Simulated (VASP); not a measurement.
A (110) film of AlP (zinc blende), modelled as a strained bulk cell without vacuum. The strain is uniaxial along the in-plane [001] axis, with the other in-plane axis held fixed and the normal axis and ions relaxed with PBEsol. Gaps from mBJ in VASP (PAW), over mesh and path in the film cell's folded zone.

```json
[
 {"strain (%)": "-1", "gap (eV)": "2.272"},
 {"strain (%)": "+1", "gap (eV)": "2.387"}
]
```

**Question.** Take the line through the two rows and predict the gap at -2 %.

**Answer.** The slope is 0.058 eV per cent, which gives 2.329 + (0.058)(-2) = 2.21 eV. The run gave 2.17 eV, -0.04 eV from the line. The line is no guide on the tensile side either: at +2 % the run gave 2.34 eV, less than at +1 %, so the gap doesn't rise steadily with strain.

Runs of the series that failed, ran out of time, didn't relax or are held back are left out.

The compound is AlP in the zinc blende structure.
